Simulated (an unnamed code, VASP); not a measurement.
# One calculation of Y4Be, two programs

```
CELL_PARAMETERS angstrom
-3.15681 3.15681 3.15681
3.15681 -3.15681 3.15681
3.15681 3.15681 -3.15681
ATOMIC_POSITIONS crystal
Y 0.50000 0.50000 0.50000
Y 0.00000 0.00000 0.50000
Y 0.00000 0.50000 0.00000
Y 0.50000 0.00000 0.00000
Be 0.00000 0.00000 0.00000
```

Alike in both runs: task relaxation of cell and atoms; functional PBE; k mesh 4 × 4 × 4; occupations gaussian, width 0.1 eV; no spin polarisation.

|  | VASP | unnamed code |
| --- | --- | --- |
| version | VASP 6.6.1 | unnamed code |
| potentials or method | VASP PAW PBE potentials, release 64 (Y_sv, Be) | scalar-relativistic, plane waves, PAW |
| plane-wave cutoff (eV) | 600 | 420 |
| valence electrons in the cell | 46 | 46 |

|  | VASP | unnamed code | unnamed code less VASP |
| --- | --- | --- | --- |
| gap on the k mesh at the Fermi level, each at its own relaxed structure (eV) | none | none | - |
| relaxed volume (Å³/atom) | 29.52 | 29.49 | -0.030 |
| relaxed cell length with the largest relative difference (Å) | 5.766 | 5.764 | -0.0020 |
| energy change over the relaxation (meV/atom) | -97 | -99 | -2.1 |

A gap of «none» marks a metal or a gap that the smearing closes.

Caveats: the volume moved by over 15 % (VASP).

Cost of the runs:

- unnamed code: 9.8 s of wall time on 1 thread of an AMD EPYC 7R43 (Zen 3), started by `dft run input.yaml --threads 1 --pin off --max-ram 2048MiB --backend cpu --events-out ev --progress --plain --runs-dir out`.

Each run was timed once on a shared host, so it is rough. The unnamed code's time covers its whole relaxation, of 4 steps. The unnamed code was a development build. These times show the scale of the cost.
